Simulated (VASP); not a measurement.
Calculation: PBE GGA, VASP's PBE PAW potentials (set 64) (plane waves; VASP).

VASP ran on this input.

### POSCAR
```
In32P31Se
1
   11.9995217336     0.0000000000     0.0000000000
    0.0000000000    11.9995217336    -0.0000000000
   -0.0000000000    -0.0000000000    11.9995217336
In P Se
32 31 1
Direct
  0.5000000000   0.0000000000   0.0000000000
  0.7500000000   0.2500000000   0.0000000000
  0.7500000000   0.0000000000   0.2500000000
  0.0000000000   0.0000000000   0.0000000000
  0.2500000000   0.2500000000   0.0000000000
  0.5000000000   0.5000000000   0.0000000000
  0.7500000000   0.7500000000   0.0000000000
  0.2500000000   0.0000000000   0.2500000000
  0.5017240000   0.2541880000   0.2511650000
  0.7457810000   0.4963570000   0.2505820000
  0.5000000000   0.0000000000   0.5000000000
  0.7463780000   0.2481440000   0.4964710000
  0.7500000000   0.0000000000   0.7500000000
  0.0000000000   0.5000000000   0.0000000000
  0.2500000000   0.7500000000   0.0000000000
  0.0000000000   0.2500000000   0.2500000000
  0.2500000000   0.5000000000   0.2500000000
  0.5000000000   0.7500000000   0.2500000000
  0.0000000000   0.0000000000   0.5000000000
  0.2500000000   0.2500000000   0.5000000000
  0.4982190000   0.5003390000   0.4967140000
  0.7500000000   0.7500000000   0.5000000000
  0.2500000000   0.0000000000   0.7500000000
  0.5000000000   0.2500000000   0.7500000000
  0.7500000000   0.5000000000   0.7500000000
  0.0000000000   0.7500000000   0.2500000000
  0.0000000000   0.5000000000   0.5000000000
  0.2500000000   0.7500000000   0.5000000000
  0.0000000000   0.2500000000   0.7500000000
  0.2500000000   0.5000000000   0.7500000000
  0.5000000000   0.7500000000   0.7500000000
  0.0000000000   0.7500000000   0.7500000000
  0.6250000000   0.1250000000   0.1250000000
  0.8750000000   0.3750000000   0.1250000000
  0.8750000000   0.1250000000   0.3750000000
  0.1250000000   0.1250000000   0.1250000000
  0.3750000000   0.3750000000   0.1250000000
  0.6250000000   0.6250000000   0.1250000000
  0.8750000000   0.8750000000   0.1250000000
  0.3750000000   0.1250000000   0.3750000000
  0.8750000000   0.6250000000   0.3750000000
  0.6250000000   0.1250000000   0.6250000000
  0.8750000000   0.3750000000   0.6250000000
  0.8750000000   0.1250000000   0.8750000000
  0.1250000000   0.6250000000   0.1250000000
  0.3750000000   0.8750000000   0.1250000000
  0.1250000000   0.3750000000   0.3750000000
  0.3750000000   0.6250000000   0.3750000000
  0.6250000000   0.8750000000   0.3750000000
  0.1250000000   0.1250000000   0.6250000000
  0.3750000000   0.3750000000   0.6250000000
  0.6250000000   0.6250000000   0.6250000000
  0.8750000000   0.8750000000   0.6250000000
  0.3750000000   0.1250000000   0.8750000000
  0.6250000000   0.3750000000   0.8750000000
  0.8750000000   0.6250000000   0.8750000000
  0.1250000000   0.8750000000   0.3750000000
  0.1250000000   0.6250000000   0.6250000000
  0.3750000000   0.8750000000   0.6250000000
  0.1250000000   0.3750000000   0.8750000000
  0.3750000000   0.6250000000   0.8750000000
  0.6250000000   0.8750000000   0.8750000000
  0.1250000000   0.8750000000   0.8750000000
  0.6208970000   0.3719300000   0.3762380000
```

KPOINTS:
```
Automatic mesh
0
G
  1 1 1
0 0 0
```

**INCAR**
```
! general
SYSTEM  = In32P31Se
PREC    = Normal
ENCUT   = 400   ! plane-wave cut-off (eV)
LREAL   = Auto   ! projection in real space or not
LASPH   = T
ISYM    = 0
NELECT  = 258.0

! electronic loop
EDIFF   = 1E-5
NELM    = 100   ! most electronic steps
NELMIN  = 4
ALGO    = Fast   ! Davidson, then RMM-DIIS
LMAXMIX = 4

! smearing
ISMEAR  = 0
SIGMA   = 0.05

! functional
GGA     = PE

! ions
IBRION  = 2
NSW     = 60   ! most ionic steps
ISIF    = 2   ! forces and stress, cell fixed
EDIFFG  = -0.03   ! ionic stop

! output
LWAVE   = T
LCHARG  = F
```

POTCAR, in this order: In P Se (PBE.64 set). Program: vasp_gam.

The resulting files:

OUTCAR:
```
 ion  position               nearest neighbor table
   1  0.500  0.000  0.000-  33 2.60  46 2.60  54 2.60  62 2.60
   2  0.750  0.250  0.000-  33 2.60  34 2.60  44 2.60  55 2.60
   3  0.750  0.000  0.250-  33 2.60  35 2.60  39 2.60  49 2.60
   4  0.000  0.000  0.000-  36 2.60  39 2.60  44 2.60  63 2.60
   5  0.250  0.250  0.000-  36 2.60  37 2.60  54 2.60  60 2.60
   6  0.500  0.500  0.000-  37 2.60  38 2.60  55 2.60  61 2.60
   7  0.750  0.750  0.000-  38 2.60  39 2.60  56 2.60  62 2.60
   8  0.250  0.000  0.250-  36 2.60  40 2.60  46 2.60  57 2.60
   9  0.502  0.254  0.251-  64 2.51  37 2.59  33 2.62  40 2.63
  10  0.746  0.496  0.251-  64 2.60  38 2.60  34 2.61  41 2.65
  11  0.500  0.000  0.500-  40 2.60  42 2.60  49 2.60  59 2.60
  12  0.746  0.248  0.496-  64 2.56  42 2.59  35 2.59  43 2.66
  13  0.750  0.000  0.750-  42 2.60  44 2.60  53 2.60  62 2.60
  14  0.000  0.500  0.000-  34 2.60  45 2.60  56 2.60  60 2.60
  15  0.250  0.750  0.000-  45 2.60  46 2.60  61 2.60  63 2.60
  16  0.000  0.250  0.250-  34 2.60  35 2.60  36 2.60  47 2.60
  17  0.250  0.500  0.250-  37 2.60  45 2.60  47 2.60  48 2.60
  18  0.500  0.750  0.250-  38 2.60  46 2.60  48 2.60  49 2.60
  19  0.000  0.000  0.500-  35 2.60  50 2.60  53 2.60  57 2.60
  20  0.250  0.250  0.500-  40 2.60  47 2.60  50 2.60  51 2.60
  21  0.498  0.500  0.497-  48 2.56  64 2.58  51 2.61  52 2.63
  22  0.750  0.750  0.500-  41 2.60  49 2.60  52 2.60  53 2.60
  23  0.250  0.000  0.750-  50 2.60  54 2.60  59 2.60  63 2.60
  24  0.500  0.250  0.750-  42 2.60  51 2.60  54 2.60  55 2.60
  25  0.750  0.500  0.750-  43 2.60  52 2.60  55 2.60  56 2.60
  26  0.000  0.750  0.250-  39 2.60  41 2.60  45 2.60  57 2.60
  27  0.000  0.500  0.500-  41 2.60  43 2.60  47 2.60  58 2.60
  28  0.250  0.750  0.500-  48 2.60  57 2.60  58 2.60  59 2.60
  29  0.000  0.250  0.750-  43 2.60  44 2.60  50 2.60  60 2.60
  30  0.250  0.500  0.750-  51 2.60  58 2.60  60 2.60  61 2.60
  31  0.500  0.750  0.750-  52 2.60  59 2.60  61 2.60  62 2.60
  32  0.000  0.750  0.750-  53 2.60  56 2.60  58 2.60  63 2.60
  33  0.625  0.125  0.125-   1 2.60   2 2.60   3 2.60   9 2.62
  34  0.875  0.375  0.125-   2 2.60  14 2.60  16 2.60  10 2.61
  35  0.875  0.125  0.375-  12 2.59   3 2.60  16 2.60  19 2.60
  36  0.125  0.125  0.125-   4 2.60   5 2.60   8 2.60  16 2.60
  37  0.375  0.375  0.125-   9 2.59   6 2.60   5 2.60  17 2.60
  38  0.625  0.625  0.125-   6 2.60   7 2.60  18 2.60  10 2.60
  39  0.875  0.875  0.125-   3 2.60   4 2.60   7 2.60  26 2.60
...
```

File OSZICAR:
```
...
RMM:   2    -0.258611764192E+03   -0.14807E-01   -0.54778E-01   324   0.119E+00    0.704E-01
RMM:   3    -0.258613643215E+03   -0.18790E-02   -0.96497E-02   336   0.525E-01    0.525E-01
RMM:   4    -0.258612786698E+03    0.85652E-03   -0.19306E-02   330   0.230E-01    0.108E-01
RMM:   5    -0.258613282886E+03   -0.49619E-03   -0.53798E-03   364   0.112E-01    0.849E-02
RMM:   6    -0.258613341310E+03   -0.58424E-04   -0.12210E-03   332   0.539E-02    0.213E-02
RMM:   7    -0.258613345722E+03   -0.44125E-05   -0.23009E-04   331   0.270E-02    0.195E-02
RMM:   8    -0.258613345979E+03   -0.25660E-06   -0.57914E-05   257   0.129E-02
   2 F= -.25861335E+03 E0= -.25861335E+03  d E =-.578613E+00
       N       E                     dE             d eps       ncg     rms          rms(c)
DAV:   1    -0.258688858626E+03   -0.75513E-01   -0.22270E+00   368   0.247E+00    0.991E-01
RMM:   2    -0.258693888646E+03   -0.50300E-02   -0.20319E-01   324   0.731E-01    0.360E-01
RMM:   3    -0.258694763470E+03   -0.87482E-03   -0.37299E-02   337   0.324E-01    0.264E-01
RMM:   4    -0.258694434385E+03    0.32909E-03   -0.67142E-03   330   0.139E-01    0.730E-02
RMM:   5    -0.258694642344E+03   -0.20796E-03   -0.21187E-03   365   0.696E-02    0.520E-02
RMM:   6    -0.258694657315E+03   -0.14972E-04   -0.45161E-04   324   0.330E-02    0.166E-02
RMM:   7    -0.258694663945E+03   -0.66295E-05   -0.88999E-05   267   0.167E-02
   3 F= -.25869466E+03 E0= -.25869466E+03  d E =-.659931E+00
       N       E                     dE             d eps       ncg     rms          rms(c)
DAV:   1    -0.258694955983E+03   -0.29867E-03   -0.77187E-03   392   0.147E-01    0.551E-02
RMM:   2    -0.258694976318E+03   -0.20335E-04   -0.69965E-04   317   0.429E-02    0.208E-02
RMM:   3    -0.258694979372E+03   -0.30544E-05   -0.12226E-04   293   0.188E-02    0.151E-02
RMM:   4    -0.258694977393E+03    0.19796E-05   -0.23360E-05   208   0.797E-03
   4 F= -.25869498E+03 E0= -.25869498E+03  d E =-.660245E+00
       N       E                     dE             d eps       ncg     rms          rms(c)
DAV:   1    -0.258739848230E+03   -0.44869E-01   -0.16635E+00   344   0.217E+00    0.762E-01
RMM:   2    -0.258748922047E+03   -0.90738E-02   -0.11816E-01   324   0.686E-01    0.181E-01
RMM:   3    -0.258750679595E+03   -0.17575E-02   -0.22027E-02   334   0.314E-01    0.158E-01
RMM:   4    -0.258750515542E+03    0.16405E-03   -0.30978E-03   328   0.133E-01    0.740E-02
RMM:   5    -0.258750560227E+03   -0.44686E-04   -0.10966E-03   331   0.669E-02    0.263E-02
RMM:   6    -0.258750568021E+03   -0.77933E-05   -0.26642E-04   345   0.315E-02    0.268E-02
RMM:   7    -0.258750573853E+03   -0.58321E-05   -0.71329E-05   282   0.150E-02
   5 F= -.25875057E+03 E0= -.25875057E+03  d E =-.555965E-01
       N       E                     dE             d eps       ncg     rms          rms(c)
DAV:   1    -0.258759484688E+03   -0.89167E-02   -0.11684E+00   344   0.181E+00    0.636E-01
RMM:   2    -0.258765857005E+03   -0.63723E-02   -0.82672E-02   324   0.570E-01    0.152E-01
RMM:   3    -0.258767121197E+03   -0.12642E-02   -0.15557E-02   337   0.263E-01    0.131E-01
RMM:   4    -0.258767014128E+03    0.10707E-03   -0.21776E-03   328   0.111E-01    0.621E-02
RMM:   5    -0.258767046101E+03   -0.31973E-04   -0.76121E-04   328   0.562E-02    0.216E-02
RMM:   6    -0.258767050305E+03   -0.42039E-05   -0.18702E-04   338   0.269E-02    0.221E-02
RMM:   7    -0.258767055258E+03   -0.49533E-05   -0.55183E-05   273   0.128E-02
   6 F= -.25876706E+03 E0= -.25876706E+03  d E =-.720779E-01
       N       E                     dE             d eps       ncg     rms          rms(c)
DAV:   1    -0.258767154718E+03   -0.10441E-03   -0.16465E-02   392   0.215E-01    0.756E-02
RMM:   2    -0.258767243291E+03   -0.88572E-04   -0.11327E-03   324   0.671E-02    0.187E-02
RMM:   3    -0.258767263203E+03   -0.19913E-04   -0.22499E-04   325   0.315E-02    0.165E-02
RMM:   4    -0.258767262203E+03    0.10001E-05   -0.31065E-05   226   0.133E-02
   7 F= -.25876726E+03 E0= -.25876726E+03  d E =-.722848E-01
       N       E                     dE             d eps       ncg     rms          rms(c)
DAV:   1    -0.258776266528E+03   -0.90033E-02   -0.21951E-01   358   0.825E-01    0.291E-01
RMM:   2    -0.258777276951E+03   -0.10104E-02   -0.17503E-02   324   0.264E-01    0.797E-02
RMM:   3    -0.258777568093E+03   -0.29114E-03   -0.43383E-03   361   0.124E-01    0.695E-02
RMM:   4    -0.258777506490E+03    0.61603E-04   -0.43298E-04   325   0.477E-02    0.347E-02
RMM:   5    -0.258777516946E+03   -0.10456E-04   -0.29501E-04   326   0.307E-02    0.170E-02
RMM:   6    -0.258777505320E+03    0.11626E-04   -0.43407E-05   268   0.141E-02    0.122E-02
RMM:   7    -0.258777503446E+03    0.18745E-05   -0.53371E-05   265   0.971E-03
   8 F= -.25877750E+03 E0= -.25877750E+03  d E =-.102412E-01
       N       E                     dE             d eps       ncg     rms          rms(c)
DAV:   1    -0.258778990882E+03   -0.14856E-02   -0.56585E-02   368   0.418E-01    0.147E-01
RMM:   2    -0.258779250414E+03   -0.25953E-03   -0.44392E-03   324   0.133E-01    0.406E-02
RMM:   3    -0.258779327496E+03   -0.77082E-04   -0.11119E-03   359   0.627E-02    0.354E-02
RMM:   4    -0.258779312417E+03    0.15079E-04   -0.11051E-04   322   0.243E-02    0.178E-02
RMM:   5    -0.258779315922E+03   -0.35052E-05   -0.78540E-05   308   0.158E-02
   9 F= -.25877932E+03 E0= -.25877932E+03  d E =-.120537E-01
       N       E                     dE             d eps       ncg     rms          rms(c)
DAV:   1    -0.258779377688E+03   -0.65272E-04   -0.42146E-03   390   0.115E-01    0.443E-02
RMM:   2    -0.258779398810E+03   -0.21122E-04   -0.41241E-04   324   0.394E-02    0.122E-02
RMM:   3    -0.258779407635E+03   -0.88251E-05   -0.11177E-04   338   0.190E-02    0.104E-02
RMM:   4    -0.258779406586E+03    0.10498E-05   -0.10231E-05   190   0.734E-03
  10 F= -.25877941E+03 E0= -.25877941E+03  d E =-.121444E-01
       N       E                     dE             d eps       ncg     rms          rms(c)
DAV:   1    -0.258781302043E+03   -0.18944E-02   -0.12324E-01   340   0.614E-01    0.205E-01
RMM:   2    -0.258782005654E+03   -0.70361E-03   -0.89125E-03   324   0.191E-01    0.463E-02
RMM:   3    -0.258782179543E+03   -0.17389E-03   -0.19092E-03   352   0.901E-02    0.502E-02
RMM:   4    -0.258782168287E+03    0.11255E-04   -0.20195E-04   325   0.354E-02    0.342E-02
RMM:   5    -0.258782164854E+03    0.34330E-05   -0.19250E-04   324   0.234E-02    0.106E-02
RMM:   6    -0.258782162753E+03    0.21011E-05   -0.22925E-05   217   0.109E-02
  11 F= -.25878216E+03 E0= -.25878216E+03  d E =-.275617E-02
       N       E                     dE             d eps       ncg     rms          rms(c)
DAV:   1    -0.258782296748E+03   -0.13189E-03   -0.45692E-02   352   0.375E-01    0.128E-01
RMM:   2    -0.258782556688E+03   -0.25994E-03   -0.34871E-03   324   0.118E-01    0.300E-02
RMM:   3    -0.258782636085E+03   -0.79397E-04   -0.83491E-04   358   0.571E-02    0.324E-02
RMM:   4    -0.258782632461E+03    0.36242E-05   -0.79558E-05   299   0.219E-02
  12 F= -.25878263E+03 E0= -.25878263E+03  d E =-.322588E-02
       N       E                     dE             d eps       ncg     rms          rms(c)
DAV:   1    -0.258783109907E+03   -0.47382E-03   -0.87496E-02   336   0.514E-01    0.177E-01
RMM:   2    -0.258783602219E+03   -0.49231E-03   -0.61734E-03   324   0.160E-01    0.401E-02
RMM:   3    -0.258783713028E+03   -0.11081E-03   -0.12267E-03   338   0.761E-02    0.377E-02
RMM:   4    -0.258783707870E+03    0.51580E-05   -0.16173E-04   326   0.320E-02    0.213E-02
RMM:   5    -0.258783708788E+03   -0.91765E-06   -0.73586E-05   312   0.172E-02
  13 F= -.25878371E+03 E0= -.25878371E+03  d E =-.107633E-02
```

**OUTCAR**
```
------------------------ aborting loop because EDIFF is reached ----------------------------------------
  FORCE on cell =-STRESS in cart. coord.  units (eV):
  Direction    XX          YY          ZZ          XY          YZ          ZX
  --------------------------------------------------------------------------------------
  Total       23.7695645     23.7138955     23.7126797     -0.0351399      0.1088819      0.0363652
  in kB       22.0414417     21.9898200     21.9886925     -0.0325851      0.1009658      0.0337213
  external PRESSURE =      22.0066514 kB  Pullay stress =       0.0000000 kB
  volume of cell :     1727.79
      direct lattice vectors                 reciprocal lattice vectors
    11.999521734  0.000000000  0.000000000     0.083336655  0.000000000  0.000000000
     0.000000000 11.999521734  0.000000000     0.000000000  0.083336655  0.000000000
     0.000000000  0.000000000 11.999521734     0.000000000  0.000000000  0.083336655
  FREE ENERGIE OF THE ION-ELECTRON SYSTEM (eV)
  ---------------------------------------------------
  free  energy   TOTEN  =      -258.7837087877 eV

  energy  without entropy=     -258.7837087877  energy(sigma->0) =     -258.78370879

 reached required accuracy - stopping structural energy minimisation
```
(Selected blocks of OUTCAR.)

### CONTCAR
```
In32P31Se
   1.00000000000000
    11.9995217336000000    0.0000000000000000    0.0000000000000000
     0.0000000000000000   11.9995217336000000    0.0000000000000000
     0.0000000000000000    0.0000000000000000   11.9995217336000000
  In              P               Se
    32    31     1
Direct
     0.4996065239691918    0.9994062931911736    0.9992732848280729
     0.7501128317129637    0.2498251842695760    0.9988054284910131
     0.7500951015724169    0.9987936787558630    0.2497978377078251
     0.0000569554069751    0.0000232527832262    0.9998823236361852
     0.2491547233175064    0.2497915602333829    0.9991269151418697
     0.4997662582135297    0.5001906040084658    0.9986169239822228
     0.7503926018153233    0.7504179423829750    0.9992782363196652
     0.2491443399845279    0.9992164251701903    0.2497739712329350
     0.4918207037580365    0.2420445072431812    0.2418236554699331
     0.7568631124148483    0.5068671081874857    0.2425766353441708
     0.4998418193916144    0.9987547365099091    0.5000157468280797
     0.7571610327778787    0.2416142951571210    0.5073136849742340
     0.7502710529032917    0.9990153655891340    0.7507812708270024
     0.0003331883064578    0.5003402636488268    0.9993299348341581
     0.2498851168830876    0.7500668981286962    0.9999245502112968
     0.0011688029341576    0.2499655090490405    0.2499121723469041
     0.2485838362641571    0.5001843275054966    0.2498729277548736
     0.4998715525388859    0.7513370231044408    0.2498307605820029
     0.0006476052689557    0.9992789217505124    0.5002606762944355
     0.2487514931821131    0.2498922080298464    0.5000135240424320
     0.4915818090061477    0.5080866217236735    0.5080538752497236
     0.7500630048970685    0.7510478743495206    0.4999656552135624
     0.2498410765436903    0.0000128710524796    0.7500654564927085
     0.4999268170618337    0.2499331496305192    0.7511574551886273
     0.7499386720093266    0.4999121539612543    0.7508426014982622
     0.0003015747408821    0.7505386041823030    0.2496592598568598
     0.0009380478397699    0.5000078886162734    0.5000039016298511
     0.2488171999652765    0.7507898662356773    0.5003811484882814
     0.0005341633487810    0.2499119593544790    0.7504504954269516
     0.2489804990415499    0.5002418267345106    0.7507543109469418
     0.4998094834913178    0.7507245098261337    0.7505539950453620
     0.0000086471678846    0.7499969167505544    0.7500468300474846
     0.6261095480828246    0.1239333450842377    0.1238910048487708
     0.8758750314450894    0.3736838822440169    0.1240383833968640
     0.8761028333681877    0.1237759342632559    0.3736944665755346
     0.1251290000597579    0.1248739914406219    0.1248257765871515
     0.3736920803960462    0.3763239347990627    0.1237663651700517
     0.6237095286864939    0.6259055875342998    0.1240064573481058
     0.8751609073531623    0.8746351907157011    0.1246655275014208
     0.3738723832362794    0.1239308891120264    0.3761251279532729
     0.8755686429185162    0.6256026723967905    0.3760754388912642
     0.6236354004039711    0.1236464977079763    0.6262631532974479
     0.8756177858610313    0.3758291637183854    0.6255680265618424
     0.8751989479868127    0.1247882652496179    0.8745424578527149
     0.1244803443031961    0.6252553612510489    0.1247137938157546
     0.3746768531558491    0.8753084780696998    0.1246978953537020
     0.1247940297303127    0.3749992283579860    0.3751076245117055
     0.3736406101919749    0.6263820758516108    0.3737374655166447
     0.6250195579902630    0.8750341422902507    0.3749654533497792
     0.1246254787940973    0.1248490651615207    0.6251960941061521
     0.3737643977502350    0.3738025408130194    0.6261805203548861
     0.6260093718750646    0.6260336228770493    0.6259293952060694
     0.8750705410199037    0.8750482077985912    0.6250619666155496
     0.3748272161884693    0.1249502309865171    0.8750356415888204
     0.6250094002859595    0.3749976773750158    0.8749942867059681
     0.8748634423527767    0.6248718357172365    0.8748216365682576
     0.1244960453759955    0.8748410421792442    0.3747738545586651
     0.1248603450361094    0.6248570587085982    0.6250422040058322
     0.3746497275310394    0.8747526492797340    0.6251676862633304
     0.1244920654730400    0.3750317047874603    0.8750474868287196
     0.3746532143145875    0.6253076101786118    0.8744869361595385
     0.6248860459801158    0.8747920303934702    0.8752963647980190
     0.1249744146582596    0.8750101070753494    0.8749778642754474
     0.6242641604651322    0.3746736294660726    0.3753281974987882
```

OUTCAR:
```
 val. band max:        3.5876198089   @ k =   0.0000   0.0000   0.0000

 cond. band min:       4.4941234942   @ k =   0.0000   0.0000   0.0000


 Fermi energy:         3.8245176164

 k-point     1 :       0.0000    0.0000    0.0000
  band No.  band energies     occupation
      1      -9.5176      2.00000
      2      -7.7219      2.00000
      3      -7.0524      2.00000
      4      -7.0505      2.00000
      5      -7.0496      2.00000
      6      -7.0406      2.00000
      7      -7.0402      2.00000
      8      -6.8831      2.00000
      9      -6.5216      2.00000
     10      -6.5202      2.00000
     11      -6.5185      2.00000
     12      -6.4992      2.00000
     13      -6.4970      2.00000
     14      -6.4966      2.00000
     15      -6.4906      2.00000
     16      -6.4892      2.00000
     17      -6.4883      2.00000
     18      -6.4864      2.00000
     19      -6.4856      2.00000
     20      -6.3977      2.00000
     21      -6.3965      2.00000
     22      -6.3963      2.00000
     23      -6.3939      2.00000
     24      -6.0610      2.00000
     25      -5.8720      2.00000
     26      -5.8710      2.00000
     27      -5.8162      2.00000
     28      -5.8146      2.00000
     29      -5.8144      2.00000
     30      -5.7978      2.00000
     31      -5.7970      2.00000
     32      -5.7963      2.00000
     33      -2.2288      2.00000
     34      -2.2285      2.00000
     35      -2.2282      2.00000
     36      -2.1828      2.00000
     37      -2.1137      2.00000
     38      -2.1133      2.00000
     39      -2.1121      2.00000
     40      -2.0504      2.00000
     41      -2.0498      2.00000
     42      -2.0492      2.00000
     43      -2.0324      2.00000
     44      -2.0307      2.00000
     45      -2.0299      2.00000
     46      -1.4438      2.00000
     47      -1.3552      2.00000
     48      -1.3547      2.00000
     49      -1.3538      2.00000
     50      -1.3013      2.00000
     51      -1.2997      2.00000
...
```

The cell is charged, with a uniform compensating background. The supercell is sampled at Γ alone, which is coarse: total energies, pressure and levels can be off, energies of defects by several tenths of an eV. Unless said otherwise, spin-orbit coupling is left out, though it shifts the bands of the heavy elements here.

The cell is a supercell with a defect, built from InP (zinc blende): Se_P, charge -1. The run is not spin-polarised, so no state with unpaired spins was tried. Se on a P site is a donor: its extra electron and the one added by the charge fill the lowest conduction-like level, at 3.59 eV. OUTCAR's "val. band max" is this level, while the host's valence bands end at 3.25 eV, so the two printed band edges don't give the gap of InP.
